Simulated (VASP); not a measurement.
Calculation: LDA (Ceperley-Alder, Perdew-Zunger), VASP's LDA PAW potentials (set 64) (plane waves; VASP).

A VASP calculation is set up with these files.

File POSCAR:
```
Ga
1
    1.9647511672    -3.4372774395     0.0000000000
    1.9647511672     3.4372774395    -0.0000000000
    0.0000000000    -0.0000000000     3.9929170791
Ga
4
Direct
  0.1538865301   0.8461134699   0.9190429852
  0.3461134699   0.6538865301   0.4190429852
  0.6538865301   0.3461134699   0.5809570148
  0.8461134699   0.1538865301   0.0809570148
```

**KPOINTS**
```
Automatic mesh
0
Gamma
9 9 8
0 0 0
```

**INCAR**
```
SYSTEM = Ga
ISIF = 3
EDIFFG = -0.02
EDIFF = 1E-6
NSW = 40   ! most ionic steps
ISMEAR = 1
PREC = Accurate
SIGMA = 0.1   ! width (eV)
ALGO = Normal
IBRION = 2   ! conjugate gradients
LREAL = F
LASPH = T
PSTRESS = 450   ! kbar
NELM = 100   ! most electronic steps
LWAVE = F
LCHARG = F
ENCUT = 500   ! plane-wave cut-off (eV)
LMAXMIX = 4
```

POTCAR, in this order: Ga_d (LDA.64 set). Program: vasp_std.

Output of the run:

**OSZICAR**
```
       N       E                     dE             d eps       ncg     rms          rms(c)
DAV:   1     0.349620446428E+03    0.34962E+03   -0.25069E+04  8198   0.343E+03
DAV:   2     0.269793934834E+02   -0.32264E+03   -0.31638E+03  8004   0.561E+02
DAV:   3    -0.116326861515E+02   -0.38612E+02   -0.38219E+02  8499   0.158E+02
DAV:   4    -0.127541271889E+02   -0.11214E+01   -0.11157E+01  8902   0.313E+01
DAV:   5    -0.127785467291E+02   -0.24420E-01   -0.24413E-01  9514   0.455E+00    0.409E+00
DAV:   6    -0.124775776256E+02    0.30097E+00   -0.41708E-01  9426   0.117E+01    0.207E+00
DAV:   7    -0.123820200044E+02    0.95558E-01   -0.11783E-01 11082   0.424E+00    0.401E-01
DAV:   8    -0.123761108533E+02    0.59092E-02   -0.28253E-02  8436   0.199E+00    0.682E-02
DAV:   9    -0.123762244020E+02   -0.11355E-03   -0.20931E-03  9178   0.585E-01    0.332E-02
DAV:  10    -0.123761791503E+02    0.45252E-04   -0.53631E-04  9909   0.350E-01    0.395E-03
DAV:  11    -0.123761809609E+02   -0.18106E-05   -0.30431E-05  9853   0.615E-02    0.435E-03
DAV:  12    -0.123761805770E+02    0.38394E-06   -0.44284E-06  7983   0.318E-02
   1 F= 0.27714380E+01 E0= 0.27715097E+01  d E =0.277144E+01
```

**OUTCAR**
```
------------------------ aborting loop because EDIFF is reached ----------------------------------------
  FORCE on cell =-STRESS in cart. coord.  units (eV):
  Direction    XX          YY          ZZ          XY          YZ          ZX
  --------------------------------------------------------------------------------------
  Total       15.0778593     15.1723412     15.1886846      0.0000000      0.0000000      0.0000000
  in kB      447.9276148    450.7344508    451.2199740      0.0000000      0.0000000      0.0000000
  external PRESSURE =      -0.0393201 kB  Pullay stress =     450.0000000 kB
  volume of cell :       53.93
      direct lattice vectors                 reciprocal lattice vectors
     1.964751167 -3.437277439  0.000000000     0.254485152 -0.145463964  0.000000000
     1.964751167  3.437277439  0.000000000     0.254485152  0.145463964  0.000000000
     0.000000000  0.000000000  3.992917079     0.000000000  0.000000000  0.250443468
 POSITION                                       TOTAL-FORCE (eV/Angst)
 -----------------------------------------------------------------------------------
      1.96475      2.37938      3.66966         0.000000      0.010514      0.006718
      1.96475      1.05790      1.67320         0.000000     -0.010514      0.006718
      1.96475     -1.05790      2.31971         0.000000      0.010514     -0.006718
      1.96475     -2.37938      0.32325         0.000000     -0.010514     -0.006718
 -----------------------------------------------------------------------------------
    total drift:                               -0.000000      0.000000      0.000000
  FREE ENERGIE OF THE ION-ELECTRON SYSTEM (eV)
  ---------------------------------------------------
  free  energy   TOTEN  =       -12.3761805770 eV

  energy  without entropy=      -12.3759655250  energy(sigma->0) =      -12.37610889
  enthalpy is  TOTEN    =         2.7714380172 eV   P V=       15.1476185942

 reached required accuracy - stopping structural energy minimisation
```
(Selected blocks of OUTCAR.)

The crystal is Ga in the alpha structure. It was relaxed first under an external pressure of 45 GPa. Real gallium leaves the alpha phase at far lower pressure, so this cell is a hypothetical one, held in the alpha structure's symmetry.
